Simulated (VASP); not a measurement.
All values below come from PBE GGA, VASP's PBE PAW potentials (set 64) (plane waves; VASP 6.6.1).

VASP ran on this input.

INCAR:
```
SYSTEM=HgS
PREC=Accurate; ENCUT=300; LREAL=.FALSE.
LASPH=.TRUE.
EDIFF=1E-8; NELM=100; ALGO=Normal
LMAXMIX=6
ISMEAR=0; SIGMA=0.01
GGA=PE
IBRION=8; NSW=1; ISIF=2
LWAVE=.FALSE.; LCHARG=.FALSE.
LEPSILON=.TRUE.
```

File KPOINTS:
```
Automatic mesh
0
Gamma
5 5 2
0 0 0
```

POSCAR:
```
HgS
1
    4.4307100000     0.0000000000     0.0000000000
   -2.2153550000     3.8371070000     0.0000000000
    0.0000000000     0.0000000000     9.7455900000
Hg S
3 3
Direct
  0.2415500000   0.0000000000   0.6666670000
  0.0000000000   0.2415500000   0.3333330000
  0.7584500000   0.7584500000   0.0000000000
  0.5434900000   0.0000000000   0.1666670000
  0.0000000000   0.5434900000   0.8333330000
  0.4565100000   0.4565100000   0.5000000000
```

POTCAR, in this order: Hg S (PBE.64 set). Program: vasp_std.

Output

**OUTCAR**
```
 ion  position               nearest neighbor table
   1  0.242  0.000  0.667-   5 2.39   6 2.39   3 3.74   2 3.74
   2  0.000  0.242  0.333-   4 2.39   6 2.39   3 3.74   1 3.74
   3  0.758  0.758  0.000-   4 2.39   5 2.39   2 3.74   1 3.74
   4  0.543  0.000  0.167-   2 2.39   3 2.39
   5  0.000  0.543  0.833-   1 2.39   3 2.39
   6  0.457  0.457  0.500-   1 2.39   2 2.39
  LATTYP: Found a hexagonal cell.
 ALAT       =     4.4307100000
 C/A-ratio  =     2.1995549246
 Subroutine PRICEL returns:
 Original cell was already a primitive cell.
 Subroutine GETGRP returns: Found  6 space group operations
The static configuration has the point symmetry C_2 .
 The point group associated with its full space group is D_3 .
The dynamic configuration has the point symmetry C_2 .
 Subroutine INISYM returns: Found  6 space group operations
 Subroutine IBZKPT returns following result:
 Found     10 irreducible k-points:

 Following reciprocal coordinates:
            Coordinates               Weight
  0.000000  0.000000  0.000000      1.000000
  0.200000 -0.000000  0.000000      6.000000
  0.400000 -0.000000  0.000000      6.000000
  0.200000  0.200000  0.000000      6.000000
  0.400000  0.200000  0.000000      6.000000
  0.000000  0.000000  0.500000      1.000000
  0.200000 -0.000000  0.500000      6.000000
  0.400000 -0.000000  0.500000      6.000000
  0.200000  0.200000  0.500000      6.000000
  0.400000  0.200000  0.500000      6.000000
 Subroutine IBZKPT_HF returns following result:
   k-points           NKPTS =     10   k-points in BZ     NKDIM =     10   number of bands    NBANDS=     32
   number of dos      NEDOS =    301   number of ions     NIONS =      6
   total plane-waves  NPLWV =  43904
   dimension x,y,z NGX =    28 NGY =   28 NGZ =   56
   dimension x,y,z NGXF=    56 NGYF=   56 NGZF=  112
   ions per type =               3   3
   PREC   = accura    normal or accurate (medium, high low for compatibility)
...
```

OUTCAR:
```


 HEAD OF MICROSCOPIC STATIC DIELECTRIC TENSOR (INDEPENDENT PARTICLE, excluding Hartree and local field effects)
 ------------------------------------------------------
           6.953403     0.000000     0.000000
           0.000000     6.953401     0.000000
           0.000000     0.000000     8.676640
 ------------------------------------------------------

 MACROSCOPIC STATIC DIELECTRIC TENSOR (including local field effects in DFT)
 ------------------------------------------------------
           5.885122     0.000000     0.000000
           0.000000     5.885121     0.000000
          -0.000000     0.000000     8.090791
 ------------------------------------------------------

 PIEZOELECTRIC TENSOR (including local field effects)  for field in x, y, z        (e  Angst)
          XX          YY          ZZ          XY          YZ          ZX
  --------------------------------------------------------------------------------
  x     0.58024    -0.58024     0.00000     0.00000    -0.43471     0.00000
  y     0.00000     0.00000     0.00000    -0.58024     0.00000     0.43472
  z     0.00000     0.00000     0.00000    -0.00000     0.00000     0.00000

 PIEZOELECTRIC TENSOR (including local field effects)  for field in x, y, z        (C/m^2)
          XX          YY          ZZ          XY          YZ          ZX
  --------------------------------------------------------------------------------
  x     0.05611    -0.05611     0.00000     0.00000    -0.04204     0.00000
  y     0.00000     0.00000     0.00000    -0.05611     0.00000     0.04204
  z     0.00000     0.00000     0.00000    -0.00000     0.00000     0.00000

 BORN EFFECTIVE CHARGES (including local field effects) (in |e|, cummulative output)
 ---------------------------------------------------------------------------------
 ion    1
    1     1.01431     0.00000     0.00000
    2     0.00000     2.00561    -0.11008
    3     0.00000    -0.88459     2.11351
 ion    2
    1     1.75779     0.42925     0.09534
    2     0.42925     1.26213     0.05504
    3     0.76607     0.44229     2.11351
 ion    3
    1     1.75779    -0.42925    -0.09534
    2    -0.42925     1.26213     0.05504
    3    -0.76607     0.44229     2.11351
 ion    4
    1    -1.40912     0.00000     0.00000
    2     0.00000    -1.61080     0.02942
    3     0.00000    -0.15199    -2.11351
 ion    5
    1    -1.56038    -0.08733    -0.02548
    2    -0.08733    -1.45954    -0.01471
    3     0.13163     0.07599    -2.11351
 ion    6
    1    -1.56038     0.08733     0.02548
    2     0.08733    -1.45954    -0.01471
    3    -0.13163     0.07599    -2.11351

   1 f  =    9.926433 THz    62.369616 2PiTHz  331.110155 cm-1    41.052409 meV

   2 f  =    9.926432 THz    62.369614 2PiTHz  331.110144 cm-1    41.052407 meV

   3 f  =    9.907624 THz    62.251439 2PiTHz  330.482771 cm-1    40.974623 meV

   4 f  =    8.506910 THz    53.450493 2PiTHz  283.759980 cm-1    35.181738 meV

   5 f  =    8.506910 THz    53.450492 2PiTHz  283.759973 cm-1    35.181737 meV

   6 f  =    7.930861 THz    49.831069 2PiTHz  264.545044 cm-1    32.799390 meV

   7 f  =    2.771084 THz    17.411234 2PiTHz   92.433410 cm-1    11.460277 meV

   8 f  =    2.771084 THz    17.411233 2PiTHz   92.433406 cm-1    11.460277 meV

   9 f  =    2.452334 THz    15.408472 2PiTHz   81.801073 cm-1    10.142036 meV

  10 f  =    2.384962 THz    14.985155 2PiTHz   79.553753 cm-1     9.863404 meV

  11 f  =    2.384962 THz    14.985155 2PiTHz   79.553753 cm-1     9.863404 meV

  12 f  =    1.442038 THz     9.060595 2PiTHz   48.101227 cm-1     5.963789 meV

  13 f  =    1.190712 THz     7.481461 2PiTHz   39.717860 cm-1     4.924385 meV

  14 f  =    1.190712 THz     7.481461 2PiTHz   39.717860 cm-1     4.924385 meV

  15 f  =    1.019415 THz     6.405172 2PiTHz   34.004015 cm-1     4.215959 meV

  16 f/i=    0.005465 THz     0.034340 2PiTHz    0.182305 cm-1     0.022603 meV

  17 f/i=    0.007003 THz     0.044001 2PiTHz    0.233593 cm-1     0.028962 meV

  18 f/i=    0.007003 THz     0.044001 2PiTHz    0.233593 cm-1     0.028962 meV

 MACROSCOPIC STATIC DIELECTRIC TENSOR IONIC CONTRIBUTION
 ------------------------------------------------------
           4.772181    -0.000000     0.000000
           0.000000     4.772180    -0.000000
           0.000000    -0.000000     6.265985
 ------------------------------------------------------

 ELASTIC MODULI CONTR FROM IONIC RELAXATION (kBar)
 Direction    XX          YY          ZZ          XY          YZ          ZX
 --------------------------------------------------------------------------------
 XX        -399.0460   -177.3015   -423.9328      0.0000   -149.9988      0.0000
 YY        -177.3015   -399.0458   -423.9327      0.0000    149.9988      0.0000
 ZZ        -423.9328   -423.9327   -634.0162      0.0000     -0.0000      0.0000
 XY           0.0000      0.0000      0.0000   -112.0222      0.0000   -156.2121
 YZ        -149.9988    149.9988     -0.0000      0.0000   -289.9233      0.0000
 ZX           0.0000      0.0000      0.0000   -156.2121      0.0000   -290.9577
 --------------------------------------------------------------------------------
...
```
(Selected blocks of OUTCAR.)

The dielectric response may not be converged in the k-mesh; for small gaps it tends to come out too large.

The structure comes from a computed database's HgS entry, a phase known from measurement. The cell was not relaxed at this level. The run is one of a series of settings (EDIFF = 1E-8, IBRION = 8, LEPSILON = .TRUE., NSW = 1 against the base run), some of them coarse on purpose.
